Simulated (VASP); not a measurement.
All values below come from PBEsol GGA, VASP's PBE PAW potentials (set 64) (plane waves; VASP 6.6.1).

A VASP calculation is set up with these files.

**KPOINTS**
```
Automatic mesh
0
gamma
  13 13 7
0 0 0
```

INCAR:
```
ALGO = Normal
EDIFF = 1E-6
ENCUT = 300
GGA = PS
ISIF = 2
ISMEAR = -1
LASPH = .True.
LCHARG = .False.
LMAXMIX = 4
LREAL = .False.
LWAVE = .False.
NELM = 100
PREC = Accurate
SIGMA = 0.05
SYSTEM = PbI2
```

### POSCAR
```
PbI2
1.0
  4.7266230000   0.0000000000   0.0000000000
 -2.3633120000   4.0933760000   0.0000000000
  0.0000000000   0.0000000000   7.4362790000
Pb I
1 2
Cart
  0.0000000000   0.0000000000   0.0000000000
  2.3633136966   1.3644573022   5.5099109250
 -0.0000026966   2.7289186978   1.9263680750
```

POTCAR, in this order: Pb_d I (PBE.64 set). Program: vasp_std.

What will the output report for the number of irreducible k-points (NKPTS), largest plane-wave count, number of space-group operations, FFT grid (NGX, NGY, NGZ)?

The number of irreducible k-points (NKPTS) is 126 and the largest plane-wave count is 1725. The number of space-group operations comes out as 12 and the FFT grid (NGX, NGY, NGZ) is 28 × 28 × 42.

The structure comes from a computed database's PbI2 entry; how it stands against other phases isn't given here. The cell was not relaxed at this level. The run is one of a series of settings (KPOINTS 13×13×7 Γ-centred mesh against the base run), some of them coarse on purpose.
